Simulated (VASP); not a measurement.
These are LDA (Ceperley-Alder, Perdew-Zunger), VASP's LDA PAW potentials (set 64) (plane waves; VASP 6.6.1) values and carry that method's errors.

Input for VASP

File KPOINTS_OPT:
```
k-points along high-symmetry lines
15
Line-mode
Reciprocal
  0.000000   0.000000   0.000000 ! GAMMA
  0.500000   0.500000   0.000000 ! S

  0.000000   0.000000   0.000000 ! GAMMA
  0.000000   0.000000   0.500000 ! Z

  0.000000   0.000000   0.000000 ! GAMMA
  0.500000   0.000000   0.000000 ! X

  0.000000   0.000000   0.000000 ! GAMMA
  0.000000   0.500000   0.000000 ! Y

  0.000000   0.000000   0.000000 ! GAMMA
  0.500000   0.000000   0.500000 ! U

  0.000000   0.000000   0.000000 ! GAMMA
  0.000000   0.500000   0.500000 ! T

  0.500000   0.500000   0.000000 ! S
  0.500000   0.500000   0.500000 ! R

  0.000000   0.000000   0.500000 ! Z
  0.500000   0.500000   0.500000 ! R
```

**KPOINTS**
```
K-points
0
G
  7 7 5
0 0 0
```

### INCAR
```
EDIFF  =  1E-6   ! SCF stop (eV)
ALGO  =  Normal   ! blocked Davidson
LREAL  =  F   ! projection in real space or not
LWAVE  =  T
PREC  =  Accurate
ISIF  =  2   ! forces and stress, cell fixed
SYSTEM  =  GaN
SIGMA  =  0.05
ENCUT  =  520   ! plane-wave cut-off (eV)
LCHARG  =  F
LORBIT  =  11   ! lm-projected
ISMEAR  =  0   ! Gaussian
NELM  =  100   ! most electronic steps
LASPH  =  T
LMAXMIX  =  4   ! l cut-off of mixed one-centre charges
```

POSCAR:
```
GaN
1
    3.1569588865     0.0000000000     0.0000000000
    0.0000000000     3.1569588865     0.0000000000
    0.0000000000     0.0000000000     4.4600430714
Ga N
2 2
Direct
  0.0000000000   0.0000000000   0.0000000000
  0.5000000000   0.5000000000   0.5000000000
  0.5000000000   0.0000000000   0.2500000000
  0.0000000000   0.5000000000   0.7500000000
```

POTCAR, in this order: Ga_d N (LDA.64 set). Program: vasp_std.

The resulting files:

### OUTCAR
```
 ion  position               nearest neighbor table
   1  0.000  0.000  0.000-   3 1.93   4 1.93   4 1.93   3 1.93
   2  0.500  0.500  0.500-   3 1.93   4 1.93   3 1.93   4 1.93
   3  0.500  0.000  0.250-   1 1.93   2 1.93   2 1.93   1 1.93
   4  0.000  0.500  0.750-   1 1.93   2 1.93   1 1.93   2 1.93
  LATTYP: Found a simple tetragonal cell.
 ALAT       =     3.1569588865
 C/A-ratio  =     1.4127656494
 Subroutine PRICEL returns following result:
  LATTYP: Found a body centered tetragonal cell.
 ALAT       =     3.1569588865
 C/A-ratio  =     1.4127656494
 Subroutine GETGRP returns: Found  8 space group operations
The static configuration has the point symmetry D_2d.
The dynamic configuration has the point symmetry D_2d.
 Subroutine INISYM returns: Found  8 space group operations
 Subroutine IBZKPT returns following result:
 Found     30 irreducible k-points:

 Following reciprocal coordinates:
            Coordinates               Weight
  0.000000  0.000000  0.000000      1.000000
  0.142857  0.000000  0.000000      4.000000
  0.285714  0.000000  0.000000      4.000000
  0.428571  0.000000  0.000000      4.000000
...
```

File OSZICAR:
```
       N       E                     dE             d eps       ncg     rms          rms(c)
DAV:   1     0.262636194609E+03    0.26264E+03   -0.19135E+04  1466   0.306E+03
DAV:   2    -0.703108859082E+00   -0.26334E+03   -0.25499E+03  1486   0.511E+02
DAV:   3    -0.309793254103E+02   -0.30276E+02   -0.30055E+02  1512   0.148E+02
DAV:   4    -0.320077770224E+02   -0.10285E+01   -0.10256E+01  1766   0.286E+01
DAV:   5    -0.320247687214E+02   -0.16992E-01   -0.16983E-01  1482   0.329E+00    0.107E+01
DAV:   6    -0.279046758164E+02    0.41201E+01   -0.15325E+01  2416   0.597E+01    0.319E+00
DAV:   7    -0.279478102743E+02   -0.43134E-01   -0.14844E+00  1374   0.971E+00    0.258E+00
DAV:   8    -0.279107745191E+02    0.37036E-01   -0.32668E-01  2286   0.756E+00    0.101E+00
DAV:   9    -0.278869528454E+02    0.23822E-01   -0.11408E-01  2306   0.563E+00    0.305E-01
DAV:  10    -0.278880310367E+02   -0.10782E-02   -0.58113E-03  1638   0.839E-01    0.120E-01
DAV:  11    -0.278875607558E+02    0.47028E-03   -0.23705E-03  2106   0.924E-01    0.203E-02
DAV:  12    -0.278875872755E+02   -0.26520E-04   -0.26509E-04  1380   0.118E-01    0.218E-02
DAV:  13    -0.278875871974E+02    0.78071E-07   -0.12962E-04  2300   0.167E-01    0.326E-02
DAV:  14    -0.278875800750E+02    0.71224E-05   -0.25807E-05  2054   0.609E-02    0.106E-02
DAV:  15    -0.278875797178E+02    0.35722E-06   -0.38520E-06  1322   0.172E-02
   1 F= -.27887580E+02 E0= -.27887580E+02  d E =-.373468E-11
       N       E                     dE             ncg
       N       E                     dE             ncg
       N       E                     dE             ncg
       N       E                     dE             ncg
```

### OUTCAR
```
------------------------ aborting loop because EDIFF is reached ----------------------------------------
  FORCE on cell =-STRESS in cart. coord.  units (eV):
  Direction    XX          YY          ZZ          XY          YZ          ZX
  --------------------------------------------------------------------------------------
  Total        0.0068659      0.0068659      0.0374760      0.0000000      0.0000000      0.0000000
  in kB        0.2474754      0.2474754      1.3507881      0.0000000      0.0000000      0.0000000
  external PRESSURE =       0.6152463 kB  Pullay stress =       0.0000000 kB
  volume of cell :       44.45
      direct lattice vectors                 reciprocal lattice vectors
     3.156958887  0.000000000  0.000000000     0.316760539  0.000000000  0.000000000
     0.000000000  3.156958887  0.000000000     0.000000000  0.316760539  0.000000000
     0.000000000  0.000000000  4.460043071     0.000000000  0.000000000  0.224213081
  FREE ENERGIE OF THE ION-ELECTRON SYSTEM (eV)
  ---------------------------------------------------
  free  energy   TOTEN  =       -27.8875797178 eV

  energy  without entropy=      -27.8875797178  energy(sigma->0) =      -27.88757972

 total charge

# of ion       s       p       d       tot
------------------------------------------
    1        0.804   0.946  10.194  11.944
    2        0.804   0.946  10.194  11.944
    3        1.209   2.508   0.000   3.717
    4        1.209   2.508   0.000   3.717
--------------------------------------------------
tot          4.026   6.908  20.388  31.322
```
(Selected blocks of OUTCAR.)

The compound is GaN in the zinc blende structure, a metastable form; wurtzite is the usual one. This cell is a film held at an in-plane strain of +0 % and +0 %.
